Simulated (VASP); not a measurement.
# BaSbPt (P1) in VASP: single point with PBE

Aim: the single point of BaSbPt with PBE.

Everything below comes from runs of VASP 6.6.1. Logs are shortened: lines on timing, memory, paths and dates and some standing lists are left out, and cuts for length are marked.

### 1 Starting point

The typed cell holds 6 atoms: a = 4.621 Å, b = 4.687 Å, c = 9.295 Å, α = 89.66°, β = 91.18°, γ = 59.36°.

The cell was built by a generator and needn't be a form met in nature.

### 2 Single point, PBE

File INCAR:

```
SYSTEM = BaSbPt
PREC = Accurate
ENCUT = 520
EDIFF = 1E-7
ISMEAR = -1
SIGMA = 0.1
LREAL = .FALSE.
LASPH = .TRUE.
NELM = 100
ALGO = Fast
ISIF = 2
LWAVE = .FALSE.
LCHARG = .TRUE.
GGA = PE
LELF = .TRUE.
LVHAR = .TRUE.
NBANDS = 34
```

File KPOINTS:

```
Automatic mesh
0
Gamma
  5 5 2
  0.5 0 0.5
```

File POSCAR:

```
BaSbPt
1.0
    2.2711210000      4.0239560000     -0.0482780000
   -2.3374020000      4.0622230000      0.0140110000
   -0.1221550000     -0.0387990000      9.2939840000
Ba Pt Sb
2 2 2
Direct
    0.9856100000      0.9992820000      0.0047500000
    0.9955580000      0.9927620000      0.5030300000
    0.3191610000      0.3499380000      0.2435960000
    0.6678690000      0.6584760000      0.7559920000
    0.3382920000      0.3404470000      0.7641460000
    0.6677140000      0.6755590000      0.2541000000
```

Potentials or basis: VASP PAW PBE potentials, release 64 (Ba_sv, Pt, Sb).

Started as:

```console
$ cat potpaw_PBE.64/Ba_sv/POTCAR potpaw_PBE.64/Pt/POTCAR potpaw_PBE.64/Sb/POTCAR > POTCAR
$ mpirun -np 1 vasp_std > vasp.out
```

OUTCAR:

```text
SYSTEM = BaSbPt
   PREC = Accurate
   ENCUT = 520
   EDIFF = 1E-7
   ISMEAR = -1
   LREAL = .FALSE.
   LASPH = .TRUE.
   NELM = 100
   ISIF = 2
   GGA = PE

 ion  position               nearest neighbor table
   1  0.986  0.999  0.005-   5 3.36   3 3.40   4 3.49   6 3.49   3 3.50   5 3.51   4 3.51   6 3.52
                             3 3.53   5 3.60   4 3.61   6 3.61   2 4.63   2 4.66
   2  0.996  0.993  0.503-   6 3.47   4 3.51   5 3.54   3 3.56   6 3.57   3 3.57   4 3.58   6 3.58
                             4 3.60   5 3.62   3 3.67   5 3.68   1 4.63   1 4.66
   3  0.319  0.350  0.244-   6 2.59   6 2.72   6 2.73   1 3.40   1 3.50   1 3.53   2 3.56   2 3.57
                             2 3.67
   4  0.668  0.658  0.756-   5 2.62   5 2.67   5 2.75   1 3.49   2 3.51   1 3.51   2 3.58   2 3.60
                             1 3.61
   5  0.338  0.340  0.764-   4 2.62   4 2.67   4 2.75   1 3.36   1 3.51   2 3.54   1 3.60   2 3.62
                             2 3.68
   6  0.668  0.676  0.254-   3 2.59   3 2.72   3 2.73   2 3.47   1 3.49   1 3.52   2 3.57   2 3.58
                             1 3.61

  LATTYP: Found a triclinic cell.
 ALAT       =     4.6091027895
 B/A-ratio  =     1.0168389586
 C/A-ratio  =     2.0166327672
 COS(alpha) =     0.0059255957
 COS(beta)  =     0.0266189481
 COS(gamma) =     0.5059031155

  Lattice vectors:

 A1 = (   4.6085230000,  -0.0382670000,  -0.0622890000)
 A2 = (   2.3374020000,  -4.0622230000,  -0.0140110000)
 A3 = (   0.1221550000,   0.0387990000,  -9.2939840000)

Analysis of symmetry for initial positions (statically):
=====================================================================
 Subroutine PRICEL returns:
 Original cell was already a primitive cell.

 Routine SETGRP: Setting up the symmetry group for a
 triclinic supercell.

 Subroutine GETGRP returns: Found  1 space group operations
 (whereof  1 operations were pure point group operations)
 out of a pool of  2 trial point group operations.

The static configuration has the point symmetry C_1 .

Analysis of symmetry for dynamics (positions and initial velocities):
=====================================================================
 Subroutine PRICEL returns:
 Original cell was already a primitive cell.

 Routine SETGRP: Setting up the symmetry group for a
 triclinic supercell.

 Subroutine GETGRP returns: Found  1 space group operations
 (whereof  1 operations were pure point group operations)
 out of a pool of  2 trial point group operations.

[... 111 lines left out ...]
   IBRION =     -1    ionic relax: 0-MD 1-quasi-New 2-CG
   NFREE  =      0    steps in history (QN), initial steepest desc. (CG)
   ISIF   =      2    stress and relaxation
   ISYM   =      2    0-nonsym 1-usesym 2-fastsym
   POTIM  = 0.5000    time-step for ionic-motion
   TEBEG  =    0.0;   TEEND  =   0.0 temperature during run
   PSTRESS=    0.0 pullay stress
   NELECT =      50.0000    total number of electrons
   NUPDOWN=      -1.0000    fix difference up-down
   EMIN   =  10.00;   EMAX   =-10.00  energy-range for DOS
   EFERMI =   0.00;   METHOD = LEGACY
   ISMEAR =    -1;   SIGMA  =   0.10  broadening in eV -4-tet -1-fermi 0-gaus
   EFERMI_NEDOS =   21; number of points for ismear=-14 and -15
   IALGO  =     68    algorithm
   IMIX   =      4    mixing-type and parameters
     AMIX     =   0.40;   BMIX     =  1.00
     AMIX_MAG =   1.60;   BMIX_MAG =  1.00
  volume/ion in A,a.u.               =      28.85       194.72
  Fermi-wavevector in a.u.,A,eV,Ry     =   1.082125  2.044920 15.932347  1.170994
  Thomas-Fermi vector in A             =   2.218159
   LORBIT       =      0    0 simple, 1 ext, 2 COOP (PROOUT), +10 PAW based schemes
   GGA     = PE    functional components
   LHFCALC =     F    Hartree Fock is set to
   AEXX    =    0.0000 exact exchange contribution
   IVDW    =     0    specifies the selected vdW correction
   LEPSILON=     F    determine dielectric tensor
   LRPA    =     F    only Hartree local field effects (RPA)
 non-spin polarized calculation
 RMM-DIIS sequential band-by-band and
  energy-cutoff  :      520.00
  volume of cell :      173.13
 maximum number of plane-waves:      4682
 NGX is ok and might be reduce to    36
   NGX = 17   NGY = 17   NGZ = 35

 number of electron      50.0000001 magnetization

 Free energy of the ion-electron system (eV)
  ---------------------------------------------------
  ext. energy  EPLUGINS =         0.00000000
  ---------------------------------------------------
  free energy    TOTEN  =       -29.62963542 eV

  energy without entropy =      -29.45750490  energy(sigma->0) =      -29.54357016

 E-fermi :   5.2713     XC(G=0):  -9.8705

 val. band max:        5.2466681184   @ k =   0.5000   0.4000   0.2500
 cond. band min:       5.2750625154   @ k =  -0.1000   0.2000   0.2500
 fundamental gap:      0.0283943970
 Fermi energy:         5.2713481355

 k-point     1 :       0.1000   -0.0000    0.2500
  band No.  band energies     occupation
      1     -22.1334      2.00000
      2     -21.9311      2.00000
      3      -7.7547      2.00000
      4      -7.4053      2.00000
      5      -7.3129      2.00000
      6      -7.3015      2.00000
[... 877 lines left out ...]
     33       9.6941      0.00000
     34       9.9162      0.00000

 [... further k-points ...]

------------------------ aborting loop because EDIFF is reached ----------------------------------------

  FORCE on cell =-STRESS in cart. coord.  units (eV):
  Direction    XX          YY          ZZ          XY          YZ          ZX
  --------------------------------------------------------------------------------------
  -------------------------------------------------------------------------------------
  Total        1.5995345      1.2513900      5.1363163      1.1275666      0.2358131      0.9070875
  in kB       14.8027356     11.5808662     47.5335358     10.4349549      2.1823096      8.3945526
  external PRESSURE =      24.6390459 kB  Pullay stress =       0.0000000 kB

 VOLUME and BASIS-vectors are now :
 -----------------------------------------------------------------------------
  energy-cutoff  :      520.00
  volume of cell :      173.13
      direct lattice vectors                 reciprocal lattice vectors
     2.271121000  4.023956000 -0.048278000     0.218076923  0.125469709  0.003390073
    -2.337402000  4.062223000  0.014011000    -0.216008662  0.121887344 -0.002330263
    -0.122155000 -0.038799000  9.293984000     0.001458450  0.000468008  0.107617607

 POSITION                                       TOTAL-FORCE (eV/Angst)
 -----------------------------------------------------------------------------------
     -0.09786      8.02517      0.01056         0.082959      0.299764      0.067898
     -0.12090      8.01939      4.64100        -0.054372      0.211222      0.115155
     -0.12285      2.69636      2.25347         0.554416      0.269545      0.230302
     -0.11466      5.33302      7.00316        -0.258390      0.397276     -0.094436
     -0.12080      2.71460      7.09040         0.127074     -0.666497     -0.360562
     -0.09363      5.42126      2.33883        -0.451687     -0.511310      0.041642
 -----------------------------------------------------------------------------------
    total drift:                               -0.000039     -0.000229     -0.000027

  FREE ENERGIE OF THE ION-ELECTRON SYSTEM (eV)
  ---------------------------------------------------
  free  energy   TOTEN  =       -29.6296354238 eV

  energy  without entropy=      -29.4575049018  energy(sigma->0) =      -29.54357016
```

Run time: 3.2 min. Hardware: 1 thread of Intel Xeon Platinum 8488C (Sapphire Rapids), shared host; peak memory 0.38 GiB.

What came out:

* Free energy: -29.6296 eV
* Pressure: 2.5 GPa
* Largest force: 0.768 eV/Å
* Band gap on the k mesh: none (metal or under the smearing width)

Forces in eV/Å, atoms in the order of the input:
```
Ba   0.083  0.300  0.068
Ba  -0.054  0.211  0.115
Pt   0.554  0.270  0.230
Pt  -0.258  0.397 -0.094
Sb   0.127 -0.666 -0.361
Sb  -0.452 -0.511  0.042
```

Stress tensor (GPa, compression positive):
```
1.48 1.04 0.84
1.04 1.16 0.22
0.84 0.22 4.75
```

Levels at points of the mesh, in eV from the Fermi level:
| k point | band 23 | band 24 | band 25 | band 26 | band 27 | band 28 |
| --- | --- | --- | --- | --- | --- | --- |
| (0.10, 0.00, 0.25) | 0.03 | 0.54 | 0.82 | 1.24 | 1.76 | 2.25 |
